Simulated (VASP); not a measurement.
Level of theory: optB86b-vdW, VASP's PBE PAW potentials (set 64) (plane waves; VASP).

VASP ran on this input.

### INCAR
```
# general
SYSTEM   = TiSe2
PREC     = Accurate
ENCUT    = 520
LREAL    = .FALSE.
LASPH    = .TRUE.

# electronic loop
EDIFF    = 1E-7
NELM     = 100
ALGO     = Normal
LMAXMIX  = 4

# smearing
ISMEAR   = -5

# functional
GGA      = MK
LUSE_VDW = .TRUE.
AGGAC    = 0.0
PARAM1   = 0.1234
PARAM2   = 1.0

# ions
ISIF     = 2

# output
LWAVE    = .FALSE.
LCHARG   = .TRUE.
LORBIT   = 11
NEDOS    = 601

# other
LEFG     = .TRUE.
```

### POSCAR
```
TiSe2
1
    1.7597684611    -3.0480084535     0.0000000000
    1.7597684611     3.0480084535     0.0000000000
    0.0000000000     0.0000000000     6.0084587592
Ti Se
1 2
Direct
  0.0000000000   0.0000000000   0.0000000000
  0.3333330000   0.6666670000   0.2573864877
  0.6666670000   0.3333330000   0.7426135123
```

File KPOINTS:
```
Automatic mesh
0
Gamma
11 11 6
0 0 0
```

POTCAR, in this order: Ti_sv Se (PBE.64 set). Program: vasp_std.

Q: Predict the energy per atom (σ→0), band gap (on the k-mesh).

A: 
The energy per atom (σ→0) is -4.143 eV/atom. The band gap (on the k-mesh) is none (metal, semimetal or under 0.01 eV).

### OSZICAR
```
...
DAV:  16    -0.124297016206E+02    0.78474E-05   -0.98306E-07  3064   0.632E-03    0.101E-03
DAV:  17    -0.124297026810E+02   -0.10604E-05   -0.42318E-08  1536   0.166E-03    0.318E-04
DAV:  18    -0.124297025655E+02    0.11542E-06   -0.76754E-09  1616   0.936E-04    0.258E-04
DAV:  19    -0.124297029117E+02   -0.34621E-06   -0.42064E-09  1624   0.585E-04    0.139E-04
DAV:  20    -0.124297030583E+02   -0.14655E-06   -0.16396E-09  1440   0.293E-04    0.867E-05
DAV:  21    -0.124297032678E+02   -0.20951E-06   -0.12872E-09  1480   0.279E-04    0.185E-05
DAV:  22    -0.124297032575E+02    0.10331E-07   -0.33342E-10  1400   0.115E-04
   1 F= -.12429703E+02 E0= -.12429703E+02  d E =0.000000E+00
```

The compound is TiSe2 in the 1T layered structure. It was relaxed first.
